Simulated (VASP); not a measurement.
# HfZnO3 (Pm-3m) in VASP: notebook

HfZnO3 is run at these levels: PBEsol; tasks: single point, relaxation of cell and atoms.

Program: VASP 6.6.1. These are calculated values, not measurements. Logs are shortened: lines on timing, memory, paths and dates and some standing lists are left out, and cuts for length are marked.

### Step 1. The cell of the first run

It takes space group Pm-3m (No. 221, cubic). Conventional cell: a = 4.047 Å, b = 4.047 Å, c = 4.047 Å, α = 90.00°, β = 90.00°, γ = 90.00°. Hf (site symmetry m-3m) has 6 O at 2.02 Å within 2.7 Å. Zn (site symmetry m-3m) has 12 O at 2.86 Å and 8 Hf at 3.50 Å within 3.8 Å. Within 2.7 Å of O (site symmetry 4/mmm) lie 2 Hf at 2.02 Å.

### Step 2. Single point, PBEsol

File INCAR:

```
SYSTEM = HfZnO3
ALGO = Normal
EDIFF = 1E-6
ENCUT = 520
GGA = PS
ISIF = 2
ISMEAR = 0
LASPH = .TRUE.
LCHARG = .FALSE.
LREAL = .FALSE.
LWAVE = .FALSE.
NBANDS = 28
NELM = 100
PREC = Accurate
SIGMA = 0.1
```

File KPOINTS:

```
k-points
0
G
  10 10 10
  0 0 0
```

File POSCAR:

```
HfZnO3
1.0
    4.0469879935      0.0000000000      0.0000000000
    0.0000000000      4.0469879935      0.0000000000
    0.0000000000      0.0000000000      4.0469879935
Hf Zn O
1 1 3
Direct
    0.5000000000      0.5000000000      0.5000000000
    0.0000000000      0.0000000000      0.0000000000
    0.5000000000      0.5000000000      0.0000000000
    0.0000000000      0.5000000000      0.5000000000
    0.5000000000      0.0000000000      0.5000000000
```

Potentials or basis: VASP PAW PBE potentials, release 64 (Hf_pv, Zn, O).

Launch:

```sh
$ cat potpaw_PBE.64/Hf_pv/POTCAR potpaw_PBE.64/Zn/POTCAR potpaw_PBE.64/O/POTCAR > POTCAR
$ mpirun -np 1 vasp_std > vasp.out
```

OUTCAR:

```text
SYSTEM = HfZnO3
   EDIFF = 1E-6
   ENCUT = 520
   GGA = PS
   ISIF = 2
   ISMEAR = 0
   LASPH = .TRUE.
   LREAL = .FALSE.
   NELM = 100
   PREC = Accurate

 ion  position               nearest neighbor table
   1  0.500  0.500  0.500-   3 2.02   4 2.02   5 2.02   3 2.02   5 2.02   4 2.02
   2  0.000  0.000  0.000-
   3  0.500  0.500  0.000-   1 2.02   1 2.02
   4  0.000  0.500  0.500-   1 2.02   1 2.02
   5  0.500  0.000  0.500-   1 2.02   1 2.02

  LATTYP: Found a simple cubic cell.
 ALAT       =     4.0469879935

  Lattice vectors:

 A1 = (   4.0469879935,   0.0000000000,   0.0000000000)
 A2 = (   0.0000000000,   4.0469879935,   0.0000000000)
 A3 = (   0.0000000000,   0.0000000000,   4.0469879935)

Analysis of symmetry for initial positions (statically):
=====================================================================
 Subroutine PRICEL returns:
 Original cell was already a primitive cell.

 Routine SETGRP: Setting up the symmetry group for a
 simple cubic supercell.

 Subroutine GETGRP returns: Found 48 space group operations
 (whereof 48 operations were pure point group operations)
 out of a pool of 48 trial point group operations.

The static configuration has the point symmetry O_h .

Analysis of symmetry for dynamics (positions and initial velocities):
=====================================================================
 Subroutine PRICEL returns:
 Original cell was already a primitive cell.

 Routine SETGRP: Setting up the symmetry group for a
 simple cubic supercell.

 Subroutine GETGRP returns: Found 48 space group operations
 (whereof 48 operations were pure point group operations)
 out of a pool of 48 trial point group operations.

The dynamic configuration has the point symmetry O_h .

 Subroutine INISYM returns: Found 48 space group operations
 (whereof 48 operations are pure point group operations),
 and found     1 'primitive' translations

----------------------------------------------------------------------------------------

                                     Primitive cell

  volume of cell :      66.2820

  direct lattice vectors                    reciprocal lattice vectors
     4.046987994  0.000000000  0.000000000     0.247097348  0.000000000  0.000000000
     0.000000000  4.046987994  0.000000000     0.000000000  0.247097348  0.000000000
     0.000000000  0.000000000  4.046987994     0.000000000  0.000000000  0.247097348

  length of vectors
     4.046987994  4.046987994  4.046987994     0.247097348  0.247097348  0.247097348

  position of ions in fractional coordinates (direct lattice)
     0.500000000  0.500000000  0.500000000
     0.000000000  0.000000000  0.000000000
     0.500000000  0.500000000  0.000000000
     0.000000000  0.500000000  0.500000000
     0.500000000  0.000000000  0.500000000

  ion indices of the primitive-cell ions
   primitive index   ion index
                 1           1
                 2           2
                 3           3
                 4           4
                 5           5

----------------------------------------------------------------------------------------

 KPOINTS: k-points

Automatic generation of k-mesh.
 Grid dimensions read from file:
 generate k-points for:   10   10   10

 Generating k-lattice:

  Cartesian coordinates                     Fractional coordinates (reciprocal lattice)
     0.024709735  0.000000000  0.000000000     0.100000000  0.000000000  0.000000000
     0.000000000  0.024709735  0.000000000     0.000000000  0.100000000  0.000000000
     0.000000000  0.000000000  0.024709735     0.000000000  0.000000000  0.100000000

  Length of vectors
     0.024709735  0.024709735  0.024709735

  Shift w.r.t. Gamma in fractional coordinates (k-lattice)
     0.000000000  0.000000000  0.000000000

 Subroutine IBZKPT returns following result:
 ===========================================

 Found     56 irreducible k-points:

 Following reciprocal coordinates:
            Coordinates               Weight
  0.000000  0.000000  0.000000      1.000000
  0.100000  0.000000  0.000000      6.000000
  0.200000  0.000000  0.000000      6.000000
  0.300000  0.000000  0.000000      6.000000
  0.400000  0.000000  0.000000      6.000000
  0.500000  0.000000  0.000000      3.000000
[... 16 lines left out ...]
  0.200000  0.100000  0.100000     24.000000
  0.300000  0.100000  0.100000     24.000000
 [... further k-points ...]
   k-points           NKPTS =     56   k-points in BZ     NKDIM =     56   number of bands    NBANDS=     28
   number of dos      NEDOS =    301   number of ions     NIONS =      5
   total plane-waves  NPLWV =  27000
   dimension x,y,z NGX =    30 NGY =   30 NGZ =   30
   dimension x,y,z NGXF=    60 NGYF=   60 NGZF=   60
   ions per type =               1   1   3
   NGX,Y,Z   is equivalent  to a cutoff of  12.32, 12.32, 12.32 a.u.
   NGXF,Y,Z  is equivalent  to a cutoff of  24.65, 24.65, 24.65 a.u.
 SYSTEM =  HfZnO3
   PREC   = accura    normal or accurate (medium, high low for compatibility)
   ISTART =      0    job   : 0-new  1-cont  2-samecut
   ICHARG =      2    charge: 1-file 2-atom 10-const
   ISPIN  =      1    spin polarized calculation?
   LNONCOLLINEAR =      F non collinear calculations
   LSORBIT =      F    spin-orbit coupling
   LASPH  =      T    aspherical Exc in radial PAW
   ENCUT  =  520.0 eV  38.22 Ry    6.18 a.u.   7.52  7.52  7.52*2*pi/ulx,y,z
   NELM   =    100;   NELMIN=  2; NELMDL= -5     # of ELM steps
   EDIFF  = 0.1E-05   stopping-criterion for ELM
   LREAL  =      F    real-space projection
[... 7 lines left out ...]
   TEBEG  =    0.0;   TEEND  =   0.0 temperature during run
   PSTRESS=    0.0 pullay stress
   NELECT =      40.0000    total number of electrons
   NUPDOWN=      -1.0000    fix difference up-down
   EMIN   =  10.00;   EMAX   =-10.00  energy-range for DOS
   EFERMI =   0.00;   METHOD = LEGACY
   ISMEAR =     0;   SIGMA  =   0.10  broadening in eV -4-tet -1-fermi 0-gaus
   EFERMI_NEDOS =   21; number of points for ismear=-14 and -15
   IALGO  =     38    algorithm
   IMIX   =      4    mixing-type and parameters
     AMIX     =   0.40;   BMIX     =  1.00
     AMIX_MAG =   1.60;   BMIX_MAG =  1.00
  volume/ion in A,a.u.               =      13.26        89.46
  Fermi-wavevector in a.u.,A,eV,Ry     =   1.383448  2.614338 26.040585  1.913929
  Thomas-Fermi vector in A             =   2.508045
   LORBIT       =      0    0 simple, 1 ext, 2 COOP (PROOUT), +10 PAW based schemes
   GGA     = PS    functional components
   LHFCALC =     F    Hartree Fock is set to
   AEXX    =    0.0000 exact exchange contribution
   IVDW    =     0    specifies the selected vdW correction
   LEPSILON=     F    determine dielectric tensor
   LRPA    =     F    only Hartree local field effects (RPA)
 non-spin polarized calculation
 Gauss-broadening in eV      SIGMA  =   0.10
  energy-cutoff  :      520.00
  volume of cell :       66.28
 maximum number of plane-waves:      1806
   NGX = 15   NGY = 15   NGZ = 15

 number of electron      40.0000002 magnetization

 Free energy of the ion-electron system (eV)
  ---------------------------------------------------
  ext. energy  EPLUGINS =         0.00000000
  ---------------------------------------------------
  free energy    TOTEN  =       -37.82097557 eV

  energy without entropy =      -37.81318109  energy(sigma->0) =      -37.81707833

 E-fermi :   1.3787     XC(G=0): -10.9169

 val. band max:        1.3782910109   @ k =   0.5000   0.5000   0.3000
 cond. band min:       1.3800855830   @ k =   0.5000   0.5000   0.2000
 fundamental gap:      0.0017945721
 Fermi energy:         1.3787061718

 k-point     1 :       0.0000    0.0000    0.0000
  band No.  band energies     occupation
      1     -27.0201      2.00000
      2     -27.0201      2.00000
      3     -27.0201      2.00000
      4     -15.8044      2.00000
      5     -15.0125      2.00000
      6     -15.0125      2.00000
[... 20 lines left out ...]
     27      10.0532      0.00000
     28      10.5842      0.00000

 k-point     2 :       0.1000    0.0000    0.0000
  band No.  band energies     occupation
      1     -27.0396      2.00000
      2     -27.0195      2.00000
      3     -27.0195      2.00000
      4     -15.7554      2.00000
      5     -15.0104      2.00000
      6     -14.9513      2.00000
[... 20 lines left out ...]
     27      10.0132      0.00000
     28      10.6270      0.00000

 k-point     3 :       0.2000    0.0000    0.0000
  band No.  band energies     occupation
      1     -27.0900      2.00000
      2     -27.0180      2.00000
      3     -27.0180      2.00000
      4     -15.6523      2.00000
      5     -15.0041      2.00000
      6     -14.7556      2.00000
[... 20 lines left out ...]
     27       9.9358      0.00000
     28      10.7169      0.00000

 k-point     4 :       0.3000    0.0000    0.0000
  band No.  band energies     occupation
      1     -27.1509      2.00000
      2     -27.0161      2.00000
      3     -27.0161      2.00000
      4     -15.5651      2.00000
      5     -14.9963      2.00000
      6     -14.4498      2.00000
[... 20 lines left out ...]
     27       9.9282      0.00000
     28      10.7943      0.00000

 k-point     5 :       0.4000    0.0000    0.0000
  band No.  band energies     occupation
      1     -27.1991      2.00000
      2     -27.0146      2.00000
      3     -27.0146      2.00000
      4     -15.5155      2.00000
      5     -14.9903      2.00000
      6     -14.1578      2.00000
[... 20 lines left out ...]
     27      10.0621      0.00000
     28      10.8391      0.00000

 k-point     6 :       0.5000    0.0000    0.0000
  band No.  band energies     occupation
      1     -27.2173      2.00000
      2     -27.0140      2.00000
      3     -27.0140      2.00000
      4     -15.5001      2.00000
      5     -14.9877      2.00000
      6     -14.0362      2.00000
[... 463 lines left out ...]
      5     -13.9921      2.00000
      6     -13.9921      2.00000
[... 20 lines left out ...]
     27       9.9775      0.00000
     28      11.3133      0.00000

 k-point    22 :       0.1000    0.1000    0.1000
  band No.  band energies     occupation
      1     -27.0390      2.00000
      2     -27.0382      2.00000
      3     -27.0382      2.00000
      4     -15.6481      2.00000
      5     -14.9219      2.00000
      6     -14.9219      2.00000
[... 20 lines left out ...]
     27       9.3881      0.00000
     28      11.3086      0.00000

 k-point    23 :       0.2000    0.1000    0.1000
  band No.  band energies     occupation
      1     -27.0888      2.00000
      2     -27.0371      2.00000
      3     -27.0366      2.00000
      4     -15.5318      2.00000
      5     -14.9155      2.00000
      6     -14.7394      2.00000
[... 20 lines left out ...]
     27       9.4491      0.00000
     28      11.3325      0.00000

 k-point    24 :       0.3000    0.1000    0.1000
  band No.  band energies     occupation
      1     -27.1496      2.00000
      2     -27.0352      2.00000
      3     -27.0347      2.00000
      4     -15.4373      2.00000
      5     -14.9078      2.00000
      6     -14.4409      2.00000
[... 20 lines left out ...]
     27       9.5815      0.00000
     28      11.3598      0.00000

 [... further k-points ...]

------------------------ aborting loop because EDIFF is reached ----------------------------------------

  FORCE on cell =-STRESS in cart. coord.  units (eV):
  Direction    XX          YY          ZZ          XY          YZ          ZX
  --------------------------------------------------------------------------------------
  -------------------------------------------------------------------------------------
  Total       -0.6492713     -0.6492713     -0.6492713      0.0000000      0.0000000      0.0000000
  in kB      -15.6942680    -15.6942680    -15.6942680      0.0000000      0.0000000      0.0000000
  external PRESSURE =     -15.6942680 kB  Pullay stress =       0.0000000 kB

 VOLUME and BASIS-vectors are now :
 -----------------------------------------------------------------------------
  energy-cutoff  :      520.00
  volume of cell :       66.28
      direct lattice vectors                 reciprocal lattice vectors
     4.046987994  0.000000000  0.000000000     0.247097348  0.000000000  0.000000000
     0.000000000  4.046987994  0.000000000     0.000000000  0.247097348  0.000000000
     0.000000000  0.000000000  4.046987994     0.000000000  0.000000000  0.247097348

 POSITION                                       TOTAL-FORCE (eV/Angst)
 -----------------------------------------------------------------------------------
      2.02349      2.02349      2.02349         0.000000      0.000000      0.000000
      0.00000      0.00000      0.00000         0.000000      0.000000      0.000000
      2.02349      2.02349      0.00000         0.000000      0.000000      0.000000
      0.00000      2.02349      2.02349         0.000000      0.000000      0.000000
      2.02349      0.00000      2.02349         0.000000      0.000000      0.000000
 -----------------------------------------------------------------------------------
    total drift:                                0.000000      0.000000     -0.000000

  FREE ENERGIE OF THE ION-ELECTRON SYSTEM (eV)
  ---------------------------------------------------
  free  energy   TOTEN  =       -37.8209755747 eV

  energy  without entropy=      -37.8131810900  energy(sigma->0) =      -37.81707833
```

Run time: 50 s. Hardware: 1 thread of Intel Xeon Platinum 8488C (Sapphire Rapids), shared host; peak memory 0.24 GiB.

Results:

| Item | Value |
| --- | --- |
| Free energy | -37.8210 eV |
| Pressure | -1.6 GPa |
| Band gap on the k mesh | zero (bands 20 and 21 overlap by 0.41 eV) |

Levels at points of the mesh, in eV from the Fermi level:
```
           k point  band 16  band 17  band 18  band 19  band 20  band 21  band 22  band 23  band 24  band 25
(0.00, 0.00, 0.00)    -1.00    -1.00    -1.00    -0.41    -0.41    -0.41     4.46     4.46     4.46     8.67
(0.50, 0.00, 0.00)    -1.66    -1.66    -1.26    -0.48    -0.48     2.13     4.39     4.58     6.45     6.45
(0.50, 0.50, 0.00)    -2.13    -2.10    -2.10    -0.91     0.00     1.68     6.24     6.24     6.70     6.98
(0.50, 0.50, 0.50)    -4.18    -4.18    -0.38     0.00     0.00     0.00     7.70     7.70     7.70     8.65
```

Caveat: the PAW data sets were made with another functional, which shifts forces and pressure a little; spin-orbit coupling is left out, which moves the levels of the heavy elements.

[end of part 1 of 3]

The gap in the log of VASP goes by the Fermi energy; the results here count the filled bands.